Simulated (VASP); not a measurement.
Computed with PBE GGA, VASP's PBE PAW potentials (set 64) (plane waves; VASP 6.6.1).

VASP input:

KPOINTS:
```
Automatic mesh
0
gamma
  5 5 1
```

### POSCAR
```
Al16Si
1
    5.7074358814     0.0000000000     0.0000000000
    0.0000000000     5.7074358814     0.0000000000
    0.0000000000     0.0000000000    20.0044478447
Al Si
16 1
Direct
  0.2465796094   0.2465796094   0.3430100293
  0.7534203906   0.2465796094   0.3430100293
  0.2465796094   0.7534203906   0.3430100293
  0.7534203906   0.7534203906   0.3430100293
  0.0000000000   0.0000000000   0.4478187431
  0.5000000000   0.0000000000   0.4479120212
  0.0000000000   0.5000000000   0.4479120212
  0.5000000000   0.5000000000   0.4436216862
  0.2566692928   0.2566692928   0.5517653659
  0.7433307072   0.2566692928   0.5517653659
  0.2566692928   0.7433307072   0.5517653659
  0.7433307072   0.7433307072   0.5517653659
  0.0000000000   0.0000000000   0.6344521275
  0.5000000000   0.0000000000   0.6775345609
  0.0000000000   0.5000000000   0.6775345609
  0.5000000000   0.5000000000   0.6590769737
  0.0000000000   0.0000000000   0.7519097244
```

**INCAR**
```
GGA = PE   # PBE
LORBIT = 11   # lm-projected
LCHARG = .FALSE.
LWAVE = .FALSE.
ALGO = Normal
LVHAR = .TRUE.
SIGMA = 0.1   # width (eV)
NELMIN = 4
DIPOL = 0.5 0.5 0.5
LREAL = .FALSE.   # projection in real space or not
PREC = Normal
LDIPOL = .TRUE.
SYSTEM = Al16Si
IDIPOL = 3
ISMEAR = 1   # Methfessel-Paxton
ENCUT = 400   # plane-wave cut-off (eV)
LASPH = .TRUE.   # aspherical one-centre terms
EDIFF = 1E-6   # SCF stop (eV)
NELM = 100   # most electronic steps
```

POTCAR, in this order: Al Si (PBE.64 set). Program: vasp_std. Read from the step before: WAVECAR.

The resulting files:

File OUTCAR:
```
 ion  position               nearest neighbor table
   1  0.247  0.247  0.343-   2 2.81   3 2.81   8 2.87   5 2.89   2 2.89   3 2.89   7 2.91   6 2.91
  LATTYP: Found a simple tetragonal cell.
 ALAT       =     5.7074358814
 C/A-ratio  =     3.5049798649
 Subroutine PRICEL returns:
 Original cell was already a primitive cell.
 Subroutine GETGRP returns: Found  8 space group operations
The static configuration has the point symmetry C_4v.
The dynamic configuration has the point symmetry C_4v.
 Subroutine INISYM returns: Found  8 space group operations
 Subroutine IBZKPT returns following result:
 Found      6 irreducible k-points:

 Following reciprocal coordinates:
            Coordinates               Weight
  0.000000  0.000000  0.000000      1.000000
  0.200000  0.000000  0.000000      4.000000
  0.400000  0.000000  0.000000      4.000000
  0.200000  0.200000  0.000000      4.000000
  0.400000  0.200000  0.000000      8.000000
  0.400000  0.400000  0.000000      4.000000
   k-points           NKPTS =      6   k-points in BZ     NKDIM =      6   number of bands    NBANDS=     35
   number of dos      NEDOS =    301   number of ions     NIONS =     17
   total plane-waves  NPLWV =  76832
   dimension x,y,z NGX =    28 NGY =   28 NGZ =   98
   dimension x,y,z NGXF=    56 NGYF=   56 NGZF=  196
   ions per type =              16   1
   PREC   = normal    normal or accurate (medium, high low for compatibility)
   ISTART =      1    job   : 0-new  1-cont  2-samecut
   ICHARG =      0    charge: 1-file 2-atom 10-const
   ISPIN  =      1    spin polarized calculation?
   LNONCOLLINEAR =      F non collinear calculations
   LSORBIT =      F    spin-orbit coupling
   INIWAV =      1    electr: 0-lowe 1-rand  2-diag
   ENCUT  =  400.0 eV  29.40 Ry    5.42 a.u.   9.31  9.31 32.62*2*pi/ulx,y,z
   NELM   =    100;   NELMIN=  4; NELMDL=  0     # of ELM steps
   EDIFF  = 0.1E-05   stopping-criterion for ELM
   LREAL  =      F    real-space projection
   NLSPLINE    = F    spline interpolate recip. space projectors
...
```

**OSZICAR**
```
       N       E                     dE             d eps       ncg     rms          rms(c)
DAV:   1    -0.600174746870E+02   -0.60017E+02   -0.43391E-05   428   0.315E-02    0.944E-03
DAV:   2    -0.600176691493E+02   -0.19446E-03   -0.79075E-04   484   0.128E-01    0.339E-02
DAV:   3    -0.600174576842E+02    0.21147E-03   -0.47530E-04   490   0.101E-01    0.122E-03
DAV:   4    -0.600174586208E+02   -0.93660E-06   -0.96978E-06   476   0.986E-03
   1 F= -.60017459E+02 E0= -.60015039E+02  d E =-.725977E-02
```

**OUTCAR**
```
------------------------ aborting loop because EDIFF is reached ----------------------------------------
  FORCE on cell =-STRESS in cart. coord.  units (eV):
  Direction    XX          YY          ZZ          XY          YZ          ZX
  --------------------------------------------------------------------------------------
  Total      -10.2183045    -10.2183045      0.1181223      0.0000000      0.0000000      0.0000000
  in kB      -25.1235365    -25.1235365      0.2904249      0.0000000      0.0000000      0.0000000
  external PRESSURE =     -16.6522160 kB  Pullay stress =       0.0000000 kB
  volume of cell :      651.64
      direct lattice vectors                 reciprocal lattice vectors
     5.707435881  0.000000000  0.000000000     0.175210028  0.000000000  0.000000000
     0.000000000  5.707435881  0.000000000     0.000000000  0.175210028  0.000000000
     0.000000000  0.000000000 20.004447845     0.000000000  0.000000000  0.049988883
 POSITION                                       TOTAL-FORCE (eV/Angst)
 -----------------------------------------------------------------------------------
      1.40734      1.40734      6.86173        -0.001716     -0.001716     -0.008162
      4.30010      1.40734      6.86173         0.001716     -0.001716     -0.008162
      1.40734      4.30010      6.86173        -0.001716      0.001716     -0.008162
      4.30010      4.30010      6.86173         0.001716      0.001716     -0.008162
      0.00000      0.00000      8.95837         0.000000     -0.000000      0.004637
      2.85372      0.00000      8.96023         0.000000      0.000000      0.001427
      0.00000      2.85372      8.96023         0.000000      0.000000      0.001427
      2.85372      2.85372      8.87441         0.000000     -0.000000     -0.002406
      1.46492      1.46492     11.03776        -0.004251     -0.004251      0.001781
      4.24251      1.46492     11.03776         0.004251     -0.004251      0.001781
      1.46492      4.24251     11.03776        -0.004251      0.004251      0.001781
      4.24251      4.24251     11.03776         0.004251      0.004251      0.001781
      0.00000      0.00000     12.69186         0.000000      0.000000      0.005441
      2.85372      0.00000     13.55370        -0.000000     -0.000000      0.013019
      0.00000      2.85372     13.55370        -0.000000      0.000000      0.013019
      2.85372      2.85372     13.18447         0.000000     -0.000000     -0.001275
      0.00000      0.00000     15.04154         0.000000     -0.000000     -0.009763
 -----------------------------------------------------------------------------------
    total drift:                               -0.000000     -0.000000     -0.000593
  FREE ENERGIE OF THE ION-ELECTRON SYSTEM (eV)
  ---------------------------------------------------
  free  energy   TOTEN  =       -60.0174586208 eV

  energy  without entropy=      -60.0101988497  energy(sigma->0) =      -60.01503870

 total charge

# of ion       s       p       d       tot
------------------------------------------
    1        0.473   0.288   0.000   0.762
    2        0.473   0.288   0.000   0.762
    3        0.473   0.288   0.000   0.762
    4        0.473   0.288   0.000   0.762
    5        0.435   0.331   0.000   0.765
    6        0.429   0.332   0.000   0.760
    7        0.429   0.332   0.000   0.760
    8        0.437   0.324   0.000   0.761
    9        0.436   0.331   0.000   0.767
   10        0.436   0.331   0.000   0.767
   11        0.436   0.331   0.000   0.767
   12        0.436   0.331   0.000   0.767
   13        0.444   0.390   0.000   0.833
   14        0.479   0.238   0.000   0.717
   15        0.479   0.238   0.000   0.717
   16        0.463   0.292   0.000   0.755
   17        0.903   0.647   0.000   1.550
--------------------------------------------------
tot          8.136   5.598   0.000  13.734
```
(Selected blocks of OUTCAR.)

The cell is a thin slab with vacuum, built from Al (fcc): (100) face, Si adsorbed on top of an Al atom. Symmetry cancels any sideways force on the Si there, so the small forces don't show that this site is stable.
